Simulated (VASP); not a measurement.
Consider the following.

```xyz
2
Lattice="0.0000 2.4826 2.4826 2.4826 0.0000 2.4826 2.4826 2.4826 0.0000" Properties=species:S:1:pos:R:3 pbc="T T T"
Mn     0.0000     0.0000     0.0000
C      1.2413     1.2413     1.2413
```
Starting moments (μB, in the order of the record's atoms Mn C): 4.0 0.0.

All values below come from PBEsol GGA, VASP's PBE PAW potentials (set 64) (plane waves; VASP). Run with 520 eV cut-off, 11×11×11 Γ-centred mesh, first-order Methfessel-Paxton smearing of 0.10 eV, potentials Mn_pv C.

Energy and stress use the plane-wave basis of the starting cell. The moments were started parallel, and other spin orders were not tried in this run.

### Question
The ions, cell shape and volume are relaxed. Give the cell that the relaxation ends in.

### Answer

```xyz
2
Lattice="0.0000 2.1376 2.1376 2.1376 0.0000 2.1376 2.1376 2.1376 0.0000" Properties=species:S:1:pos:R:3 pbc="T T T"
Mn     0.0000     0.0000     0.0000
C      1.0688     1.0688     1.0688
```
Space group F-43m (216), at a tolerance of 0.03 Å. The cell ends with -1.00 μB, on the sites -1.14 0.11 μB.

### Question
How do energy and volume change from the first to the last step?

### Answer
The energy (σ→0) changes by -846.4 meV/atom and the volume by -36.2 %, in 10 ionic steps.

```json
[
 {"step": "1", "E(σ→0) (eV)": "-16.8623", "max force (eV/Å)": "0.000", "pressure (GPa)": "-30.99", "volume (Å³)": "30.60"},
 {"step": "2", "E(σ→0) (eV)": "-18.5532", "max force (eV/Å)": "0.000", "pressure (GPa)": "3.01", "volume (Å³)": "19.28"},
 {"step": "3", "E(σ→0) (eV)": "-18.5551", "max force (eV/Å)": "0.000", "pressure (GPa)": "-0.70", "volume (Å³)": "19.54"},
 {"step": "4", "E(σ→0) (eV)": "-18.5551", "max force (eV/Å)": "0.000", "pressure (GPa)": "-0.70", "volume (Å³)": "19.54"},
 {"step": "5", "E(σ→0) (eV)": "-18.5551", "max force (eV/Å)": "0.000", "pressure (GPa)": "-0.65", "volume (Å³)": "19.54"},
 {"step": "6", "E(σ→0) (eV)": "-18.5551", "max force (eV/Å)": "0.000", "pressure (GPa)": "-0.58", "volume (Å³)": "19.54"},
 {"step": "7", "E(σ→0) (eV)": "-18.5551", "max force (eV/Å)": "0.000", "pressure (GPa)": "-0.56", "volume (Å³)": "19.54"},
 {"step": "8", "E(σ→0) (eV)": "-18.5551", "max force (eV/Å)": "0.000", "pressure (GPa)": "-0.50", "volume (Å³)": "19.54"},
 {"step": "9", "E(σ→0) (eV)": "-18.5551", "max force (eV/Å)": "0.000", "pressure (GPa)": "-0.37", "volume (Å³)": "19.54"},
 {"step": "10", "E(σ→0) (eV)": "-18.5551", "max force (eV/Å)": "0.000", "pressure (GPa)": "-0.12", "volume (Å³)": "19.53"}
]
```

The structure was generated: MnC was put into the zinc blende type (F-43m), which need not be its known phase. This run relaxes it. Symmetry was kept, so distortions that lower it aren't found.
